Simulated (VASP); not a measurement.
VASP runs on CaS (rock salt) share one base input (PBE GGA, plane waves, VASP's PBE PAW potentials (set 64)) and change the settings named in each case.

File KPOINTS:
```
Automatic mesh
0
Gamma
7 7 7
0 0 0
```

### INCAR
```
SYSTEM = CaS
PREC = Accurate; ENCUT = 400; LREAL = .FALSE.
LASPH = .TRUE.
EDIFF = 1E-6; NELM = 100; ALGO = Normal
ISMEAR = 0; SIGMA = 0.05
GGA = PE
ISIF = 2
LWAVE = .FALSE.; LCHARG = .FALSE.
```

POSCAR:
```
CaS
1
    0.0000000000     2.9019000000     2.9019000000
    2.9019000000     0.0000000000     2.9019000000
    2.9019000000     2.9019000000     0.0000000000
Ca S
1 1
Direct
  0.0000000000   0.0000000000   0.0000000000
  0.5000000000   0.5000000000   0.5000000000
```

POTCAR, in this order: Ca_sv S (PBE.64 set). Program: vasp_std.

| change | pressure (GPa) | electronic steps |
|---|---|---|
| base run | -2.34 | 12 |
| ALGO = Fast | -2.34 | 25 |
| ALGO = VeryFast | -2.34 | 26 |
| ALGO = All | -2.34 | 23 |
| ALGO = Damped (not converged) | -2.35 | 100 |
| ALGO = Conjugate | -2.34 | 23 |

The compound is CaS in the rock salt structure. The cell was not relaxed at this level.
